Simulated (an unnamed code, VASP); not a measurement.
# Cross-check of Ni8F (F/Ni(111)) between VASP and the unnamed code, part 2 of 3

One calculation is typed for both programs; each brings its own data sets. How far apart do they land? Of the first pair: The structure shown is the start of the unnamed-code relaxation below; VASP solves that cell, so the two are compared at the walk's first step.

VASP 6.6.1 and the unnamed code.

So far: Set-up; the unnamed code: relaxation, PBE.

## Step 3: VASP: single point, PBE, start cell, pair 1

Level of this step: PBE, spin-polarised from a ferromagnetic start; plane waves and PAW (Ni, F) (VASP).

The same cell, functional, mesh and smearing now go to VASP, with its own data sets.

Lines of VASP's logs that name or quote its potential files are left out.

The input, INCAR:

```
SYSTEM = Ni8F
PREC = Accurate
ENCUT = 520
EDIFF = 1E-06
NELM = 200
ISMEAR = -1
SIGMA = 0.1
LREAL = .FALSE.
ALGO = Normal
GGA = PE
NBANDS = 124
ISPIN = 2
MAGMOM = 0.7 0.72 0.72 0.91 0.71 0.72 0.68 0.83 0.7 0.72 0.72 0.91 0.71 0.72 0.68 0.83 0.1 0.1
LASPH = .TRUE.
LMAXMIX = 4
LORBIT = 11
LWAVE = .FALSE.
LCHARG = .FALSE.
ISIF = 2
LDIPOL = .TRUE.
IDIPOL = 3
DIPOL = 0.5 0.5 0.496
LVHAR = .TRUE.
GGA_COMPAT = .FALSE.
NELMDL = -8
KPAR = 4
```

The input, POSCAR:

```
Ni8F
1.0
    4.9780317395      0.0000000000      0.0000000000
    2.4890158698      4.3111019473      0.0000000000
    0.0000000000      0.0000000000     25.2506310946
Ni F
16 2
Direct
    0.0000000261      0.0000000000      0.3564267351
    0.1666666918      0.1666666687      0.4369107829
    0.3333333574      0.3333333374      0.5171271542
    0.0000000261      0.0000000000      0.5965381991
    0.0000000231      0.5000000061      0.3564267351
    0.1666666887      0.6666666748      0.4369107829
    0.3333333544      0.8333333435      0.5171271542
    0.0000000231      0.5000000061      0.5965381991
    0.5000000261      0.0000000000      0.3564267351
    0.6666666918      0.1666666687      0.4369107829
    0.8333333574      0.3333333374      0.5171271542
    0.5000000261      0.0000000000      0.5965381991
    0.5000000231      0.5000000061      0.3564267351
    0.6666666888      0.6666666748      0.4369107829
    0.8333333544      0.8333333435      0.5171271542
    0.5000000231      0.5000000061      0.5965381991
    0.1666666918      0.1666666687      0.6435732612
    0.6666666918      0.1666666687      0.6435732612
```

The input, KPOINTS:

```
Automatic mesh
0
Gamma
6 6 1
0 0 0
```

Potentials, in the order of the species: Ni and F (PBE family, release 64).

Launch:

```
mpirun -np 4 vasp_std
```

Numbers of over 12 decimals in the logs are rounded to 6 here.

Output:

```text
[banner, memory and clock lines left out]
running    4 mpi-ranks, on    1 nodes
 distrk:  each k-point on    1 cores,    4 groups
 distr:  one band on    1 cores,    1 groups

 POSCAR found type information on POSCAR NiF
 POSCAR found :  2 types and      18 ions
|                                                                             |
|               ----> ADVICE to this user running VASP <----                  |
|                                                                             |
|     You have a (more or less) 'large supercell' and for larger cells it     |
|     might be more efficient to use real-space projection operators.         |
|     Therefore, try LREAL= Auto in the INCAR file.                           |
|     Mind: For very accurate calculation, you might also keep the            |
|     reciprocal projection scheme (i.e. LREAL=.FALSE.).                      |
|                                                                             |

 LDA part: xc-table for (Slater+PW92), standard interpolation
 POSCAR, INCAR and KPOINTS ok, starting setup
 FFT: planning ... GRIDC
 FFT: planning ... GRID_SOFT
 FFT: planning ... GRID
 WAVECAR not read
 entering main loop
       N       E                     dE             d eps       ncg     rms          rms(c)
DAV:   1     0.150220136183E+04    0.15022E+04   -0.75656E+04  6448   0.150E+03
DAV:   2     0.122131169098E+03   -0.13801E+04   -0.12792E+04  6480   0.348E+02
DAV:   3    -0.903889303960E+02   -0.21252E+03   -0.19135E+03  7320   0.162E+02
DAV:   4    -0.106748246858E+03   -0.16359E+02   -0.16052E+02  7104   0.461E+01
DAV:   5    -0.107038659516E+03   -0.29041E+00   -0.29028E+00  7104   0.564E+00
DAV:   6    -0.107052408127E+03   -0.13749E-01   -0.13748E-01  9464   0.958E-01
DAV:   7    -0.107052909875E+03   -0.50175E-03   -0.50175E-03  7596   0.141E-01
DAV:   8    -0.107052927255E+03   -0.17380E-04   -0.17380E-04  9548   0.242E-02    0.414E+01
DAV:   9    -0.121675341333E+03   -0.14622E+02   -0.14462E+02  8024   0.153E+02    0.724E+01
DAV:  10    -0.112822335152E+03    0.88530E+01   -0.11974E+02  7548   0.126E+02    0.518E+01
DAV:  11    -0.168368616062E+03   -0.55546E+02   -0.72083E+01  7860   0.151E+02    0.975E+01
DAV:  12    -0.100840146821E+03    0.67528E+02   -0.76129E+01  8320   0.643E+01    0.421E+01
DAV:  13    -0.105906843246E+03   -0.50667E+01   -0.96825E+01  7500   0.953E+01    0.463E+01
DAV:  14    -0.995483727764E+02    0.63585E+01   -0.15996E+01  7464   0.386E+01    0.350E+01
[...]
DAV:  52    -0.908771766719E+02   -0.92545E-05   -0.37879E-08  4232   0.112E-03    0.138E-03
DAV:  53    -0.908771815627E+02   -0.48908E-05   -0.20450E-08  4236   0.798E-04    0.599E-04
DAV:  54    -0.908771852255E+02   -0.36627E-05   -0.13153E-08  4212   0.534E-04    0.573E-04
DAV:  55    -0.908771871742E+02   -0.19488E-05   -0.38354E-09  4240   0.513E-04    0.319E-04
DAV:  56    -0.908771897830E+02   -0.26088E-05   -0.52487E-09  4160   0.439E-04    0.328E-04
DAV:  57    -0.908771908082E+02   -0.10252E-05   -0.19338E-09  4244   0.359E-04    0.144E-04
DAV:  58    -0.908771923600E+02   -0.15518E-05   -0.26508E-09  4200   0.186E-04    0.169E-04
DAV:  59    -0.908771929229E+02   -0.56291E-06   -0.80606E-10  4272   0.313E-04
   1 F= -.90877193E+02 E0= -.90448822E+02  d E =-.856742E+00  mag=    11.1938
```

OUTCAR, selected parts (step 3):

```text
ion  position               nearest neighbor table
   1  0.000  0.000  0.356-   5 2.49  13 2.49   9 2.49   9 2.49   6 2.49  13 2.49   5 2.49  10 2.49
                             2 2.49
   2  0.167  0.167  0.437-   7 2.48   3 2.48  11 2.48  14 2.49   6 2.49  10 2.49  10 2.49  14 2.49
                             6 2.49   9 2.49   1 2.49   5 2.49
   3  0.333  0.333  0.517-   8 2.47  16 2.47  12 2.47   2 2.48  10 2.48   6 2.48   7 2.49  15 2.49
                            11 2.49  11 2.49  15 2.49   7 2.49
   4  0.000  0.000  0.597-  18 1.86  17 1.86  15 2.47   7 2.47  11 2.47   8 2.49  16 2.49  12 2.49
                            12 2.49  16 2.49   8 2.49
   5  0.000  0.500  0.356-   1 2.49   9 2.49  13 2.49  13 2.49   9 2.49   1 2.49  14 2.49   6 2.49
                             2 2.49
   6  0.167  0.667  0.437-  15 2.48   7 2.48   3 2.48  10 2.49   2 2.49  14 2.49  14 2.49   1 2.49
                             2 2.49  10 2.49   5 2.49  13 2.49
   7  0.333  0.833  0.517-  12 2.47   4 2.47  16 2.47   2 2.48  14 2.48   6 2.48   3 2.49  11 2.49
                            15 2.49  15 2.49  11 2.49   3 2.49
   8  0.000  0.500  0.597-  17 1.86   3 2.47  11 2.47  15 2.47   4 2.49  12 2.49  16 2.49  16 2.49
                            12 2.49   4 2.49
   9  0.500  0.000  0.356-  13 2.49   5 2.49   1 2.49   1 2.49  14 2.49   5 2.49  13 2.49   2 2.49
                            10 2.49
  10  0.667  0.167  0.437-  15 2.48  11 2.48   3 2.48   6 2.49  14 2.49   2 2.49   2 2.49   6 2.49
                            14 2.49   1 2.49   9 2.49  13 2.49
  11  0.833  0.333  0.517-  16 2.47   8 2.47   4 2.47  10 2.48   2 2.48  14 2.48  15 2.49   7 2.49
                             3 2.49   3 2.49   7 2.49  15 2.49
  12  0.500  0.000  0.597-  17 1.86  18 1.86   7 2.47  15 2.47   3 2.47  16 2.49   8 2.49   4 2.49
                             4 2.49   8 2.49  16 2.49
  13  0.500  0.500  0.356-   9 2.49   1 2.49   5 2.49   5 2.49   1 2.49   9 2.49   6 2.49  14 2.49
                            10 2.49
  14  0.667  0.667  0.437-  15 2.48   7 2.48  11 2.48  10 2.49   2 2.49   6 2.49   6 2.49   9 2.49
                             2 2.49  10 2.49   5 2.49  13 2.49
  15  0.833  0.833  0.517-   4 2.47  12 2.47   8 2.47  10 2.48   6 2.48  14 2.48  11 2.49   3 2.49
                             7 2.49   7 2.49   3 2.49  11 2.49
  16  0.500  0.500  0.597-  18 1.86  11 2.47   3 2.47   7 2.47  12 2.49   4 2.49   8 2.49   8 2.49
                             4 2.49  12 2.49
  17  0.167  0.167  0.644-  12 1.86   4 1.86   8 1.86
  18  0.667  0.167  0.644-   4 1.86  12 1.86  16 1.86

  LATTYP: Found a hexagonal cell.
 ALAT       =     4.9780317396
 C/A-ratio  =     5.0724126353

 Subroutine GETGRP returns: Found  2 space group operations
 (whereof  2 operations were pure point group operations)

The static configuration has the point symmetry C_1h.

 Found     13 irreducible k-points:

   k-points           NKPTS =     13   k-points in BZ     NKDIM =     13   number of bands    NBANDS=    124

   dimension x,y,z NGX =    40 NGY =   40 NGZ =  192
   dimension x,y,z NGXF=    80 NGYF=   80 NGZF=  384

   ENCUT  =  520.0 eV  38.22 Ry    6.18 a.u.   9.26  9.26 46.95*2*pi/ulx,y,z

   NELECT =     174.0000    total number of electrons

 k-points in reciprocal lattice and weights: Automatic mesh
   0.00000000  0.00000000  0.00000000       0.028
   0.16666667  0.00000000  0.00000000       0.111
   0.00000000  0.16666667  0.00000000       0.056
   0.33333333 -0.00000000  0.00000000       0.111
   0.00000000  0.33333333  0.00000000       0.056
   0.50000000 -0.00000000  0.00000000       0.056
   0.00000000  0.50000000  0.00000000       0.028
   0.33333333  0.16666667  0.00000000       0.056
   0.16666667  0.33333333  0.00000000       0.111
   0.50000000  0.16666667  0.00000000       0.111
   0.33333333  0.50000000  0.00000000       0.111
  -0.16666667  0.33333333  0.00000000       0.111
  -0.33333333  0.33333333  0.00000000       0.056

 dipolmoment           0.000000      0.000000      0.028262 electrons x Angstroem

 average (electrostatic) potential at core
       1 -91.3223       2 -91.5756       3 -91.5684       4 -91.9047       5 -91.3258
       6 -91.5638       7 -91.5821       8 -91.5261       9 -91.3223      10 -91.5756
      11 -91.5684      12 -91.9047      13 -91.3258      14 -91.5638      15 -91.5821
      16 -91.5261      17 -81.6594      18 -81.6594

 E-fermi :  -0.1836

 spin component 1
 k-point     1 :       0.0000    0.0000    0.0000
  band No.  band energies     occupation
    ...
     88      -0.7047      0.99457
     89      -0.5826      0.98183
     90      -0.5800      0.98136
     91      -0.5784      0.98106
     92      -0.4296      0.92122
     93       0.4908      0.00118
     94       0.5359      0.00075
     95       0.7164      0.00012
     96       1.0978      0.00000
     97       1.6959      0.00000
    ...

 k-point     2 :       0.1667    0.0000    0.0000
  band No.  band energies     occupation
    ...
     88      -0.7769      0.99735
     89      -0.7134      0.99502
     90      -0.7121      0.99496
     91      -0.6856      0.99343
     92      -0.3044      0.76983
     93       0.1982      0.02149
     94       0.3739      0.00377
     95       0.7552      0.00008
     96       0.7979      0.00005
     97       1.3061      0.00000
    ...

 k-point     3 :       0.0000    0.1667    0.0000
  band No.  band energies     occupation
    ...
     88      -0.7668      0.99708
     89      -0.7233      0.99549
     90      -0.6848      0.99338
     91      -0.6847      0.99338
     92      -0.3384      0.82449
     93       0.1266      0.04302
     94       0.5168      0.00091
     95       0.6909      0.00016
     96       0.8317      0.00004
     97       1.4391      0.00000
    ...

 k-point     4 :       0.3333   -0.0000    0.0000
  band No.  band energies     occupation
    ...
     89      -0.7839      0.99753
     90      -0.7310      0.99582
     91      -0.7308      0.99581
     92      -0.5603      0.97739
     93      -0.4232      0.91645
     94       0.8128      0.00005
     95       0.8460      0.00003
     96       1.0455      0.00000
     97       1.1633      0.00000
     98       1.7155      0.00000
    ...

 k-point     5 :       0.0000    0.3333    0.0000
  band No.  band energies     occupation
    ...
     89      -0.7839      0.99753
     90      -0.7781      0.99739
     91      -0.7402      0.99619
     92      -0.6913      0.99380
     93      -0.2527      0.66610
     94       0.8328      0.00004
     95       0.9363      0.00001
     96       0.9591      0.00001
     97       1.4957      0.00000
     98       1.5157      0.00000
    ...

 k-point     6 :       0.5000   -0.0000    0.0000
  band No.  band energies     occupation
    ...
     88      -0.8267      0.99839
     89      -0.7846      0.99755
     90      -0.7846      0.99755
     91      -0.7245      0.99554
     92      -0.7245      0.99554
     93       0.1777      0.02625
     94       0.1777      0.02625
     95       0.9416      0.00001
     96       0.9416      0.00001
     97       1.6488      0.00000
    ...

  Total        7.7013678      4.3691312      7.6490780      0.0000000      0.8222451      0.0000000
  in kB       22.7698546     12.9177679     22.6152545      0.0000000      2.4310488      0.0000000
  external PRESSURE =      19.4342923 kB  Pullay stress =       0.0000000 kB

  energy-cutoff  :      520.00
  volume of cell :      541.90
      direct lattice vectors                 reciprocal lattice vectors
     4.978031740  0.000000000  0.000000000     0.200882608 -0.115979628  0.000000000
     2.489015870  4.311101947  0.000000000     0.000000000  0.231959256  0.000000000
     0.000000000  0.000000000 25.250631095     0.000000000  0.000000000  0.039602971

 POSITION                                       TOTAL-FORCE (eV/Angst)
 -----------------------------------------------------------------------------------
      0.00000      0.00000      9.00000        -0.000000     -0.006644      0.170095
      1.24451      0.71852     11.03227         0.000000      0.016207     -0.154791
      2.48902      1.43703     13.05779         0.000000      0.090785     -0.426972
      0.00000      0.00000     15.06297        -0.000000     -2.026458     -1.923572
      1.24451      2.15555      9.00000         0.000000      0.004818      0.119476
      2.48902      2.87407     11.03227        -0.000000     -0.009979     -0.193465
      3.73352      3.59258     13.05779        -0.000000     -0.059717      0.237610
      1.24451      2.15555     15.06297         0.000000      1.580544     -1.080442
      2.48902      0.00000      9.00000        -0.000000     -0.006644      0.170095
      3.73352      0.71852     11.03227         0.000000      0.016207     -0.154791
      4.97803      1.43703     13.05779         0.000000      0.090785     -0.426972
      2.48902      0.00000     15.06297        -0.000000     -2.026458     -1.923572
      3.73352      2.15555      9.00000         0.000000      0.004818      0.119476
      4.97803      2.87407     11.03227        -0.000000     -0.009979     -0.193465
      6.22254      3.59258     13.05779        -0.000000     -0.059717      0.237610
      3.73352      2.15555     15.06297         0.000000      1.580544     -1.080442
      1.24451      0.71852     16.25063         0.000000      0.410444      3.252060
      3.73352      0.71852     16.25063         0.000000      0.410444      3.252060
 -----------------------------------------------------------------------------------
    total drift:                               -0.000428      0.000052     -0.004353

  FREE ENERGIE OF THE ION-ELECTRON SYSTEM (eV)
  ---------------------------------------------------
  free  energy   TOTEN  =       -90.8771929229 eV

  energy  without entropy=      -90.0204512187  energy(sigma->0) =      -90.44882207

 vacuum level on the upper side and lower side of the slab         5.102         4.863

 total charge
# of ion       s       p       d       tot
------------------------------------------
    1        0.487   0.380   8.304   9.171
    2        0.493   0.495   8.312   9.301
    3        0.498   0.499   8.322   9.319
    4        0.461   0.542   8.375   9.378
    5        0.488   0.379   8.303   9.170
    6        0.494   0.495   8.314   9.302
    7        0.498   0.511   8.318   9.327
    8        0.469   0.457   8.381   9.306
    9        0.487   0.380   8.304   9.171
   10        0.493   0.495   8.312   9.301
   11        0.498   0.499   8.322   9.319
   12        0.461   0.542   8.375   9.378
   13        0.488   0.379   8.303   9.170
   14        0.494   0.495   8.314   9.302
   15        0.498   0.511   8.318   9.327
   16        0.469   0.457   8.381   9.306
   17        1.746   4.360   0.000   6.106
   18        1.746   4.360   0.000   6.106
--------------------------------------------------
tot         11.268  16.236 133.257 160.762

 magnetization (x)
# of ion       s       p       d       tot
------------------------------------------
    1       -0.006  -0.023   0.695   0.665
    2       -0.007  -0.024   0.715   0.684
    3       -0.005  -0.026   0.702   0.672
    4       -0.008  -0.021   0.896   0.868
    5       -0.004  -0.023   0.705   0.677
    6       -0.006  -0.025   0.702   0.671
    7       -0.009  -0.024   0.644   0.611
    8       -0.012  -0.025   0.785   0.748
    9       -0.006  -0.023   0.695   0.665
   10       -0.007  -0.024   0.715   0.684
   11       -0.005  -0.026   0.702   0.672
   12       -0.008  -0.021   0.896   0.868
   13       -0.004  -0.023   0.705   0.677
   14       -0.006  -0.025   0.702   0.671
   15       -0.009  -0.024   0.644   0.611
   16       -0.012  -0.025   0.785   0.748
   17        0.004   0.101   0.000   0.105
   18        0.004   0.101   0.000   0.105
--------------------------------------------------
tot         -0.104  -0.181  11.686  11.401

[... 6 further parts left out ...]
```

## Step 4: Comparison

Known differences besides the potentials themselves: VASP starts from the moments at which the unnamed code ended; the data sets hold 302 valence electrons in the unnamed code (on its default PAW (the set named soft_2) files) and 174 in VASP; the cutoff is 420 eV in the unnamed code and 520 eV in VASP. Total energies have different zeros and are not compared.

Forces on 7 of the 18 atoms, those with the largest forces and the largest differences (eV/Å; atoms numbered as in POSCAR):

```csv
atom,"unnamed code x, y, z","VASP x, y, z"
Ni3,"0.000, 0.091, -0.434","0.000, 0.091, -0.427"
Ni4,"0.000, -1.981, -1.865","0.000, -2.026, -1.924"
Ni8,"0.000, 1.527, -1.055","0.000, 1.581, -1.080"
Ni12,"0.000, -1.981, -1.865","0.000, -2.026, -1.924"
Ni16,"0.000, 1.527, -1.055","0.000, 1.581, -1.080"
F17,"0.000, 0.419, 3.171","0.000, 0.410, 3.252"
F18,"0.000, 0.419, 3.171","0.000, 0.410, 3.252"
```

The forces differ by 24 meV/Å r.m.s., which is 2.6 % of the r.m.s. force of 0.914 eV/Å (both taken over all components). Moments aren't recorded for both runs of this pair, so they may hold unlike magnetic states. Where the cell holds vacuum, a pressure given here is an average over it and none of the material.

## Step 5: unnamed code: relaxation, PBE

This run makes the geometry at which the two programs are then compared.

The structure compared here is the end of the unnamed-code relaxation.

This is the run of step 2 again, met here at its other cell.

[end of part 2 of 3]

[Lines on the potential files, build, host, timing and source positions are cut from VASP's logs without a mark.]

[Logs are printed without paths, hosts, clocks, repeated set-up lines and the standing remarks that a program may print on its own settings, such as how far it seeks lower states.]

[Hosts, paths, dates, database ids (printed as entryN), source tags and the programs' standing remarks are cut or masked in the printed files.]

[VASP runs that did not converge can be left out without a line of their own.]
